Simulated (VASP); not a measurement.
Input:

```yaml
crystal:
  lattice:
    - [5.34905, 2.64833, 2.58340]
    - [2.67452, 5.29667, 2.58340]
    - [2.67452, 2.64833, 5.16680]
  atoms:
    - { symbol: Mn, position: [0.00000, 0.00000, 0.00000], spin: 5.0 }
    - { symbol: Mn, position: [0.50000, 0.50000, 0.50000], spin: -5.0 }
    - { symbol: S, position: [0.25000, 0.25000, 0.25000] }
    - { symbol: S, position: [0.77149, 0.74284, 0.74284] }
```

The numbers are results of PBE GGA, VASP's PBE PAW potentials (set 64) (plane waves; VASP), not measurements. Numerical set-up: 400 eV cut-off, 6×6×6 Γ-centred mesh, Gaussian smearing of 0.050 eV, potentials Mn_pv S.

Problem. Give the force on each atom (eV/Å).

Solution. 
| atom | Fx | Fy | Fz |
|---|---|---|---|
| Mn1 | -0.005 | 0.017 | 0.021 |
| Mn2 | 0.032 | 0.015 | 0.018 |
| S3 | 0.097 | 0.058 | 0.065 |
| S4 | -0.123 | -0.090 | -0.104 |

Problem. Give the stress tensor in GPa (positive for a compressed cell).

Solution. 
```
-6.21  -0.14  -0.23
-0.14  -5.95  -0.27
-0.23  -0.27  -4.62
```
The pressure is its mean diagonal, -5.59 GPa.

The compound is MnS in the rock salt, AFM-II order structure. The cell was not relaxed at this level, atoms are displaced from their ideal sites.
